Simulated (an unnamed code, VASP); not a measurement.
# Cross-check of ReOs2 (Os-Re-Os stack, (111) layers) between VASP and the unnamed code

Wanted: the spread between two codes on one cell, functional and k mesh. Of the first pair: The structure shown is the start of the unnamed-code relaxation below; VASP solves that cell, so the two are compared at the walk's first step.

Main program and level: unnamed code; plane waves, with VASP 6.6.1 beside it; PBE.

**1. The structure**

The cell holds 3 atoms: 2 Os and 1 Re. Its edges and angles: a = 2.750 Å, b = 2.750 Å, c = 32.781 Å, α = 90.0°, β = 90.0°, γ = 120.0°. It derives from ReOs2. Vacuum lies along c. The height across the vacuum is the one that the program set for its solve, not the one typed.

Structure file:

```cif
data_structure
_symmetry_space_group_name_H-M 'P 1'
_symmetry_Int_Tables_number 1
_cell_length_a 2.7498
_cell_length_b 2.7498
_cell_length_c 32.7809
_cell_angle_alpha 90.000
_cell_angle_beta 90.000
_cell_angle_gamma 120.000
_cell_volume 214.67
loop_
_atom_site_label
_atom_site_type_symbol
_atom_site_fract_x
_atom_site_fract_y
_atom_site_fract_z
_atom_site_occupancy
Os1 Os 0.00000 0.00000 0.16778 1
Os2 Os 0.66667 0.33333 0.30476 1
Re3 Re 0.33333 0.66667 0.23627 1
```

**2. The unnamed code: relaxation, PBE**

The unnamed code runs on its default PAW (the set named soft_2) files.

The two programs are compared at the cell with which this relaxation starts, whose forces are those of its first step.

File input.yaml:

```yaml
crystal:
  lattice:
    - [2.74983, 0.0, 0.0]
    - [-1.37491, 2.38142, 0.0]
    - [0.0, 0.0, 15.49045]
  atoms:
    - { symbol: Os, position: [0.0, 0.0, 0.35505756] }
    - { symbol: Re, position: [0.33333333, 0.66666667, 0.5] }
    - { symbol: Os, position: [0.66666667, 0.33333333, 0.64494244] }
  periodic: [true, true, false]
kpoints:
  mp_grid: { grid: [9, 9, 1] }
hamiltonian:
  xc: pbe
scf:
  occupations: { method: gaussian, width: 0.1 }
output:
  forces: true
  stress: true
  eigenvalues: true
relax:
  adjacent_minimum: "off"
  f_tol: 0.05
  max_steps: 80
  cell: { stress_2d_tol: 0.02 }
```

The run is started by

```console
> dft run input.yaml --threads 4 --pin off --max-ram 8192MiB --backend cpu --events-out ev --progress --plain --runs-dir out
```

Numbers of over 12 decimals in the logs are rounded to 6 here.

The program printed:

```text
Warning: crystal.periodic: the lattice vector that does not repeat stood 0.000° off the slab's normal, 15.490 Å along it as the deck builds it. The run solves the slab on a vector along the normal, 32.781 Å long, with every atom where it was (on the deck's vector they left 11.00 Å outside them, and the widest stretch free of ions among them is 2.25 Å). A fractional position that the run reports is one of the run's ce [...]
The last accepted step is kept in <dir> (removed where the run ends without a failure and the disk answers)
crystal.periodic: the lattice vector that does not repeat stood 0.000° off the slab's normal, 15.490 Å along it as the deck builds it. The run solves the slab on a vector along the normal, 32.781 Å long, with every atom where it was (on the deck's vector they left 11.00 Å outside them, and the widest stretch free of ions among them is 2.25 Å). A fractional position that the run reports is one of the run's cell, which [...]
Engine: dft, x86_64-unknown-linux-gnu
Pseudopotentials: kind: paw
Pseudopotential: Os, paw, valence charge 16, recommended cutoff 420 eV (normal), Os.paw
Pseudopotential: Re, paw, valence charge 15, recommended cutoff 420 eV (normal), Re.paw
Functional definition: PBE
  parameter kappa = 0.804
  parameter beta = 0.066725
  exchange = pbe_x(kappa = kappa, mu = beta*pi^2/3)
  correlation = pbe_c(beta = beta)
Crystal: 3 atoms, lattice volume = 214.666 Å³
Basis set: ecut = 420 eV, 4195 PW (Γ), exchange–correlation on 40×40×450 points (8 copies of the dense FFT grid, shifted against one another)
Bands: 29, of which v1, the nominal top of the filled ones, is band 24 counted from 1 (23 counted from 0)
Symmetry: 12 space group operations
Space group: P-3m1 (ITA 164), of the structure as read, at distance tolerance 6.0e-5 Å
k-points: 12 of 81
Non-local potential: Os, projectors of the file, l = 0: 3, l = 1: 2, l = 2: 2, l = 3: 1
Non-local potential: Re, projectors of the file, l = 0: 3, l = 1: 2, l = 2: 2, l = 3: 1
PAW form: soft (Blöchl's): semilocal exchange-correlation on the pseudo side does not see the compensation charge
PAW one-centre angular grid: Os, 590 points (default); XC on 64 Gauss nodes
PAW one-centre angular grid: Re, 590 points (default); XC on 64 Gauss nodes
Initial density: superposition of atomic densities (neutral atoms: chi_scale 0, normalization atom), corrected by the library's trained network
Initial wavefunctions: pseudopotential atomic-orbital guess
Functional: x = pbe(κ = 0.804, μ = 0.219515), c = pbe(β = 0.066725)
SCF iter   1: F=—  HF=-33634.932591 eV  |F-HF|=—  |Δ(HF+E_count)|=         —  Δρ=4.62e-3  dr2=1.90e-1  ethr=1.77e-3  ⟨swp⟩=13.1  Hψ=2463  notcnv=0
preconditioner: auto → LDOS  [metal: Δε(μ)=0.041 eV  Ē_g=5.244 eV  σ=0.100 eV  W_gap=0.22  n_scr=22 (ndim 8)  ℏωp=12.2 eV  f_vac=0.732  D(μ)=3.39/eV (n_scr^D=16)  β→1.0]
[...]
SCF iter   5: F=—  HF=-33635.122995 eV  |F-HF|=—  |Δ(HF+E_count)|=  1.46e-11  Δρ=1.70e-7  dr2=1.53e-10  ethr=2.70e-12  ⟨swp⟩=3.2  Hψ=801  notcnv=0
SCF iter   6: F=—  HF=-33635.122995 eV  |F-HF|=—  |Δ(HF+E_count)|=   1.42e-9  Δρ=7.63e-8  dr2=3.52e-11  ethr=1.00e-12  ⟨swp⟩=1.8  Hψ=440  notcnv=0
SCF iter   7: F=—  HF=-33635.122995 eV  |F-HF|=—  |Δ(HF+E_count)|=  2.11e-10  Δρ=2.08e-8  dr2=2.78e-12  ethr=1.00e-12  ⟨swp⟩=1.7  Hψ=432  notcnv=0
SCF iter   8: F=-33635.122995 eV  HF=-33635.122995 eV  |F-HF|=2.91e-11  |Δ(HF+E_count)|=  1.46e-11  Δρ=1.67e-8  dr2=1.78e-12  ethr=1.00e-12  ⟨swp⟩=14.8  Hψ=2585  notcnv=0
SCF 6 converged in 8 iterations: F = -33635.122995 eV  dr2 = 1.78e-12
relax step   6: F+E_penalty+E_count = -33635.12299458 eV  Δ(F+E_penalty+E_count) = +1.190e-3 eV  max|allowed force component| = 3.747e-4 eV/Å  Δτ_max = 0.0000 Å  P = +0.020 N/m  Ω = 206.936 Å³  fix = [c, alpha, beta]  reactions: c +0.000 N/m  stress off target by 2.05e-2 N/m on what of the cell is left free  SCF on the basis re-selected at this cell (its energy is not comparable with the rows above)  (8 SCF iters)
[...]
relax step   7: F+E_penalty+E_count = -33635.12299290 eV  Δ(F+E_penalty+E_count) = +1.681e-6 eV  max|allowed force component| = 5.876e-6 eV/Å  Δτ_max = 0.0000 Å  P = +0.000 N/m  Ω = 206.949 Å³  energy of the carried Pulay correction = -1.926e-6 eV  fix = [c, alpha, beta]  reactions: c +0.000 N/m  (4 SCF iters, dr2 threshold 4.99e-10 eV, accepted)
[...]
relax step   8: F+E_penalty+E_count = -33635.12299290 eV  Δ(F+E_penalty+E_count) = -2.183e-11 eV  max|allowed force component| = 3.289e-6 eV/Å  Δτ_max = 0.0000 Å  P = +0.000 N/m  Ω = 206.949 Å³  fix = [c, alpha, beta]  reactions: c +0.000 N/m  stress off target by 9.96e-5 N/m on what of the cell is left free  SCF on the basis re-selected at this cell (its energy is not comparable with the rows above)  (10 SCF iters)
basis re-selected at this cell: Δ(F+E_penalty+E_count) = -2.183e-11 eV, ΔP = +0.000 N/m vs the last step (what re-selecting the basis moved, of the pressure what is left beyond the Pulay correction that the steps carried, after the strain that the cell walked since its last selection, with what the two solves' SCF thresholds leave and, on support functions, any second-order correction that the steps lacked; it is no  [...]
SCF converged after 10 iterations
Free energy (F): -33635.122993 eV
Harris-Foulkes:  -33635.122993 eV  (|F-HF|=2.18e-11)
Internal energy: -33635.108198 eV  (E = F + TS)
E sigma→0 (E₀):  -33635.115595 eV
Entropy (-TS):   -0.014795 eV (-4.932 meV/atom)
Fermi energy:    -5.313897 eV
--- Per-component energies (eV) ---
  E_band       = -1623.768282
  E_kinetic    = 1664.448078
  E_local      = -194498.843932  (includes V_loc(G=0)·N_el)
  E_nonlocal   = 44.919907
  E_hartree    = 96298.820897
  E_xc         = -935.584056
  E_vxc        = -869.596435  (∫ρ·V_xc dr)
  E_paw        = -26682.464729  (= ΣΔE_a)
  E_vpaw       = -562.337634  (= ΣTr[D̂ρ^β])
  E_aug_tail   = -0.000239  (compensation charges beyond the density's cutoff)
  E_ewald      = 90473.595876
  E_smearing   = -0.014795  (= −TS)
  E_closure    = -0.000000  (closes the sum)
  Σ components = -33635.122993   (vs F -33635.122993, Δ=0.00e0)
--- Forces (eV/Å), atoms counted from 1 ---
  atom   1  Os     0.00000000    -0.00000000     0.00000329
  atom   2  Re     0.00000000     0.00000000     0.00000000
  atom   3  Os    -0.00000000     0.00000000    -0.00000329
  max |Σ_I F_I| component: 1.01e-28 eV/Å
--- 2D stress c σ (N/m, compression-positive) ---
        0.000100       0.000000       0.000000
        0.000000       0.000100      -0.000000
        0.000000      -0.000000       0.000000
  P = ½ c Tr σ = 0.0001 N/m
--- Band table (eV; the first three rows and the last of 12) ---
  k-point 0: bands = [... 20 lower, -7.3109, -7.2170, -7.2170, -6.0967, -4.7499, -4.4778, -4.4778, -4.3171, ... 1 higher]
  k-point 1: bands = [... 20 lower, -7.2097, -6.9836, -6.7746, -6.6923, -5.6336, -4.9075, -4.6920, -4.1233, ... 1 higher]
  k-point 2: bands = [... 20 lower, -6.9235, -6.6412, -5.9843, -5.9834, -5.5331, -5.0561, -4.5896, -3.8882, ... 1 higher]
  k-point 11: bands = [... 20 lower, -7.5568, -7.5490, -5.1338, -5.1338, -3.5527, -3.5527, -2.3064, 1.8722, ... 1 higher]
--- Relaxed structure (6 steps of the walk, 5 accepted, 2 SCFs on fresh bases) ---
  F+E_penalty+E_count = -33635.12299290 eV   max|allowed force component| = 3.289e-6 eV/Å   (the final SCF, on the basis selected at the relaxed cell)
  cell:  # Å, volume = 206.9490 Å³
    - [2.699951, -2.834390473647607e-6, 0]
    - [-1.349973, 2.338228, 0]
    - [0, 0, 32.780894478792]
  atoms:
    - { symbol: Os, position: [1.8428365886251776e-18, 0, 0.169869] }
    - { symbol: Re, position: [0.333333, 0.666667, 0.236273] }
    - { symbol: Os, position: [0.666667, 0.333333, 0.302676] }
```

Wall time 5.3 s (4 threads of AMD EPYC 9R45 (Zen 5), shared host); peak memory 0.6 GiB.

The column dr2 measures how far the density is from self-consistency, as an energy; F and HF (Harris–Foulkes) agree once it is small.

**3. VASP: single point, PBE, start cell, pair 1**

The same cell, functional, mesh and smearing now go to VASP, with its own data sets.

Lines of VASP's logs that name or quote its potential files are left out.

File INCAR:

```
SYSTEM = ReOs2
PREC = Accurate
ENCUT = 520
EDIFF = 1E-06
NELM = 120
ISMEAR = 0
SIGMA = 0.1
LREAL = .FALSE.
ALGO = Normal
GGA = PE
NBANDS = 17
LASPH = .TRUE.
LORBIT = 11
LWAVE = .FALSE.
LCHARG = .FALSE.
ISIF = 2
LDIPOL = .TRUE.
IDIPOL = 3
DIPOL = 0.5 0.5 0.236
LVHAR = .TRUE.
GGA_COMPAT = .FALSE.
NELMDL = -8
KPAR = 2
```

File POSCAR:

```
ReOs2
1.0
    2.7498280000     -0.0000030000      0.0000000000
   -1.3749120000      2.3814230000      0.0000000000
    0.0000000000      0.0000000000     32.7808940000
Os Re
2 1
Direct
    0.0000000000      0.0000000000      0.1677806896
    0.6666668579      0.3333334733      0.3047643850
    0.3333335058      0.6666665267      0.2362725373
```

File KPOINTS:

```
Automatic mesh
0
Gamma
9 9 1
0 0 0
```

The projector-augmented-wave data sets are Os and Re (PBE family, release 64).

The run is started by

```console
> mpirun -np 2 vasp_std
```

The program printed:

```text
[banner, memory and clock lines left out]
running    2 mpi-ranks, on    1 nodes
 distrk:  each k-point on    1 cores,    2 groups
 distr:  one band on    1 cores,    1 groups

 POSCAR found type information on POSCAR OsRe
 POSCAR found :  2 types and       3 ions
 LDA part: xc-table for (Slater+PW92), standard interpolation
 POSCAR, INCAR and KPOINTS ok, starting setup
 FFT: planning ... GRIDC
 FFT: planning ... GRID_SOFT
 FFT: planning ... GRID
 WAVECAR not read
 entering main loop
       N       E                     dE             d eps       ncg     rms          rms(c)
DAV:   1     0.119561266869E+03    0.11956E+03   -0.84214E+03   610   0.104E+03
DAV:   2    -0.213632447350E+02   -0.14092E+03   -0.13273E+03   678   0.295E+02
DAV:   3    -0.337515401756E+02   -0.12388E+02   -0.11801E+02   688   0.784E+01
DAV:   4    -0.347281232058E+02   -0.97658E+00   -0.88694E+00   640   0.173E+01
DAV:   5    -0.348843929426E+02   -0.15627E+00   -0.14389E+00   680   0.587E+00
DAV:   6    -0.348927463063E+02   -0.83534E-02   -0.81611E-02   640   0.135E+00
DAV:   7    -0.348933559286E+02   -0.60962E-03   -0.60520E-03   656   0.275E-01
DAV:   8    -0.348933819077E+02   -0.25979E-04   -0.25750E-04   600   0.574E-02    0.335E+01
DAV:   9    -0.334012164390E+02    0.14922E+01   -0.49575E+00   720   0.172E+01    0.145E+01
DAV:  10    -0.368191402314E+02   -0.34179E+01   -0.33580E+01   800   0.991E+01    0.141E+01
DAV:  11    -0.326744137822E+02    0.41447E+01   -0.18330E+01   800   0.753E+01    0.137E+00
DAV:  12    -0.327123306542E+02   -0.37917E-01   -0.52222E-01   668   0.560E+00    0.104E+00
DAV:  13    -0.327102943817E+02    0.20363E-02   -0.30188E-02   710   0.201E+00    0.112E+00
DAV:  14    -0.327217302942E+02   -0.11436E-01   -0.81570E-02   783   0.527E+00    0.115E+00
[...]
DAV:  22    -0.327002834735E+02   -0.22465E-04   -0.25779E-06   381   0.329E-02    0.363E-03
DAV:  23    -0.327002908626E+02   -0.73891E-05   -0.39776E-07   288   0.838E-03    0.464E-03
DAV:  24    -0.327003009702E+02   -0.10108E-04   -0.45756E-07   304   0.205E-02    0.482E-03
DAV:  25    -0.327003077205E+02   -0.67503E-05   -0.53941E-07   312   0.134E-02    0.447E-04
DAV:  26    -0.327003091821E+02   -0.14617E-05   -0.22582E-07   278   0.487E-03    0.144E-03
DAV:  27    -0.327003107036E+02   -0.15215E-05   -0.91291E-08   248   0.867E-03    0.461E-04
DAV:  28    -0.327003119236E+02   -0.12200E-05   -0.66296E-08   246   0.379E-03    0.326E-04
DAV:  29    -0.327003120451E+02   -0.12153E-06   -0.40970E-08   240   0.632E-03
   1 F= -.32700312E+02 E0= -.32692731E+02  d E =-.151627E-01
```

OUTCAR, selected parts (step 3):

```text
ion  position               nearest neighbor table
   1  0.000  0.000  0.168-   3 2.75   3 2.75   3 2.75
   2  0.667  0.333  0.305-   3 2.75   3 2.75   3 2.75
   3  0.333  0.667  0.236-   1 2.75   2 2.75   2 2.75   1 2.75   1 2.75   2 2.75

  LATTYP: Found a hexagonal cell.
 ALAT       =     2.7498280000
 C/A-ratio  =    11.9210706997

 Subroutine GETGRP returns: Found 12 space group operations
 (whereof  6 operations were pure point group operations)

The static configuration has the point symmetry C_3v.
 The point group associated with its full space group is D_3d.

 Found     12 irreducible k-points:

   k-points           NKPTS =     12   k-points in BZ     NKDIM =     12   number of bands    NBANDS=     17

   dimension x,y,z NGX =    20 NGY =   20 NGZ =  250
   dimension x,y,z NGXF=    40 NGYF=   40 NGZF=  500

   ENCUT  =  520.0 eV  38.22 Ry    6.18 a.u.   5.11  5.11 60.95*2*pi/ulx,y,z

   NELECT =      23.0000    total number of electrons

 k-points in reciprocal lattice and weights: Automatic mesh
   0.00000000  0.00000000  0.00000000       0.012
   0.11111111  0.00000000  0.00000000       0.074
   0.22222222  0.00000000  0.00000000       0.074
   0.33333333  0.00000000  0.00000000       0.074
   0.44444444  0.00000000  0.00000000       0.074
   0.11111111  0.11111111  0.00000000       0.074
   0.22222222  0.11111111  0.00000000       0.148
   0.33333333  0.11111111  0.00000000       0.148
   0.44444444  0.11111111  0.00000000       0.074
   0.22222222  0.22222222  0.00000000       0.074
   0.33333333  0.22222222  0.00000000       0.148
   0.33333333  0.33333333  0.00000000       0.025

 dipolmoment           0.000000      0.000000     -0.000001 electrons x Angstroem

 average (electrostatic) potential at core
       1 -54.5661       2 -54.5661       3 -50.0669

 E-fermi :  -2.4922

 k-point     1 :       0.0000    0.0000    0.0000
  band No.  band energies     occupation
    ...
      8      -4.2901      2.00000
      9      -4.2901      2.00000
     10      -4.2387      2.00000
     11      -4.2387      2.00000
     12      -3.1665      2.00000
     13      -1.9317      0.00000
     14      -1.7667      0.00000
     15      -1.7667      0.00000
     16      -1.5896      0.00000
     17      -1.5896      0.00000

 k-point     2 :       0.1111    0.0000    0.0000
  band No.  band energies     occupation
    ...
      9      -4.1905      2.00000
     10      -3.9758      2.00000
     11      -3.8280      2.00000
     12      -3.7286      2.00000
     13      -2.8094      1.99999
     14      -2.1266      0.00000
     15      -1.9087      0.00000
     16      -1.4520      0.00000
     17      -0.7903      0.00000

 k-point     3 :       0.2222    0.0000    0.0000
  band No.  band energies     occupation
    ...
      9      -4.0290      2.00000
     10      -3.6235      2.00000
     11      -3.1643      2.00000
     12      -3.0542      2.00000
     13      -2.6817      1.99264
     14      -2.2630      0.00119
     15      -1.8210      0.00000
     16      -1.2526      0.00000
     17       0.2666      0.00000

  Total       -5.8883186     -5.8883215     -5.5850716      0.0000015     -0.0000000      0.0000000
  in kB      -43.9480172    -43.9480392    -41.6847050      0.0000110     -0.0000000      0.0000000
  external PRESSURE =     -43.1935872 kB  Pullay stress =       0.0000000 kB

  energy-cutoff  :      520.00
  volume of cell :      214.67
      direct lattice vectors                 reciprocal lattice vectors
     2.749828000 -0.000003000  0.000000000     0.363659338  0.209958326  0.000000000
    -1.374912000  2.381423000  0.000000000     0.000000458  0.419917264  0.000000000
     0.000000000  0.000000000 32.780894000     0.000000000  0.000000000  0.030505574

 POSITION                                       TOTAL-FORCE (eV/Angst)
 -----------------------------------------------------------------------------------
      0.00000      0.00000      5.50000        -0.000000      0.000000      1.234072
      1.37492      0.79381      9.99045         0.000000      0.000000     -1.234072
      0.00000      1.58761      7.74523         0.000000      0.000000     -0.000000
 -----------------------------------------------------------------------------------
    total drift:                               -0.000037     -0.000014     -0.000068

  FREE ENERGIE OF THE ION-ELECTRON SYSTEM (eV)
  ---------------------------------------------------
  free  energy   TOTEN  =       -32.7003120451 eV

  energy  without entropy=      -32.6851493558  energy(sigma->0) =      -32.69273070

 vacuum level on the upper side and lower side of the slab         2.828         2.828

 total charge
# of ion       s       p       d       tot
------------------------------------------
    1        0.646   0.548   5.911   7.105
    2        0.646   0.548   5.911   7.105
    3        0.600   0.640   4.766   6.007
--------------------------------------------------
tot          1.892   1.737  16.588  20.217

[... 3 further parts left out ...]
```

The run ends at a pressure of -4.32 GPa, with forces up to 1.2 eV/Å.

**4. Differences**

Known differences besides the potentials themselves: the unnamed code cuts the interaction across the vacuum, VASP repeats the sheet with a dipole correction (LDIPOL); the data sets hold 47 valence electrons in the unnamed code (on its default PAW (the set named soft_2) files) and 23 in VASP; the cutoff is 420 eV in the unnamed code and 520 eV in VASP. Total energies have different zeros and are not compared.

Forces (eV/Å; atoms numbered as in POSCAR):

| atom | unnamed code x, y, z | VASP x, y, z |
| --- | --- | --- |
| Os1 | 0.000, 0.000, 1.213 | 0.000, 0.000, 1.234 |
| Os2 | 0.000, 0.000, -1.213 | 0.000, 0.000, -1.234 |
| Re3 | 0.000, 0.000, 0.000 | 0.000, 0.000, 0.000 |

The forces differ by 10 meV/Å r.m.s., which is 1.7 % of the r.m.s. force of 0.582 eV/Å (both taken over all components). Where the cell holds vacuum, a pressure given here is an average over it and none of the material.

**5. The unnamed code: relaxation, PBE**

This run makes the geometry at which the two programs are then compared.

The structure compared here is the end of the unnamed-code relaxation.

This is the run of step 2 again, met here at its other cell.

[end of part 1 of 2]

[Lines on the potential files, build, host, timing and source positions are cut from VASP's logs without a mark.]

[Logs are printed without paths, hosts, clocks, repeated set-up lines and the standing remarks that a program may print on its own settings, such as how far it seeks lower states.]

[Hosts, paths, dates, database ids (printed as entryN), source tags and the programs' standing remarks are cut or masked in the printed files.]

[VASP runs that did not converge can be left out without a line of their own.]
